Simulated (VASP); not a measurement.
These are PBE GGA, VASP's PBE PAW potentials (set 64) (plane waves; VASP 6.6.1) values and carry that method's errors.

VASP input:

KPOINTS:
```
K-points
0
Gamma
5 5 3
0 0 0
```

INCAR:
```
! general
SYSTEM   =  PbI2
PREC     =  Accurate
ENCUT    =  400   ! plane-wave cut-off (eV)
LREAL    =  F
LASPH    =  T   ! aspherical one-centre terms
NELECT   =  27.98

! electronic loop
EDIFF    =  1E-6
NELM     =  100
ALGO     =  Normal
LMAXMIX  =  4

! smearing
ISMEAR   =  0
SIGMA    =  0.05   ! width (eV)

! functional
GGA      =  PE

! ions
ISIF     =  2   ! forces and stress, cell fixed

! output
LWAVE    =  F
LCHARG   =  F
```

### POSCAR
```
PbI2
1
    2.3256000000    -4.0280580000     0.0000000000
    2.3256000000     4.0280580000     0.0000000000
    0.0000000000     0.0000000000     7.1196000000
Pb I
1 2
Direct
  0.0000000000   0.0000000000   0.0000000000
  0.3333330000   0.6666670000   0.2680000000
  0.6666670000   0.3333330000   0.7320000000
```

POTCAR, in this order: Pb_d I (PBE.64 set). Program: vasp_std.

The cell is charged, with a uniform compensating background. Unless said otherwise, spin-orbit coupling is left out, though it shifts the bands of the heavy elements here.

Task: Predict the energy per atom (σ→0), band gap (on the k-mesh).

Result: 
- energy per atom (σ→0) = -277.5 kJ/mol of atoms
- band gap (on the k-mesh) = none (metal, semimetal or under 0.01 eV)

### OSZICAR
```
...
DAV:   7    -0.862642287391E+01    0.69070E-02   -0.20587E-01   496   0.228E+00    0.111E+00
DAV:   8    -0.862988239090E+01   -0.34595E-02   -0.27277E-02   444   0.156E+00    0.226E-01
DAV:   9    -0.862971859753E+01    0.16379E-03   -0.52633E-03   474   0.566E-01    0.101E-01
DAV:  10    -0.862985851651E+01   -0.13992E-03   -0.59745E-04   460   0.195E-01    0.323E-02
DAV:  11    -0.862988453361E+01   -0.26017E-04   -0.70793E-05   466   0.510E-02    0.155E-02
DAV:  12    -0.862988522614E+01   -0.69253E-06   -0.11851E-05   530   0.200E-02    0.448E-03
DAV:  13    -0.862988536259E+01   -0.13645E-06   -0.11764E-06   362   0.624E-03
   1 F= -.86298854E+01 E0= -.86292657E+01  d E =-.123941E-02
```

The compound is PbI2 in the 1T layered structure, a semiconductor when neutral. Here 0.02 electrons per cell are missing, which leaves the top of the valence band partly empty. The run therefore counts as a metal, though the valence and conduction bands are still well apart. The cell was not relaxed at this level. The k-mesh is coarse (spacing up to 0.31 per Å, 2π included), so the numbers may not be converged in it. The run is one of a series of settings (NELECT = 27.98 against the base run), some of them coarse on purpose.
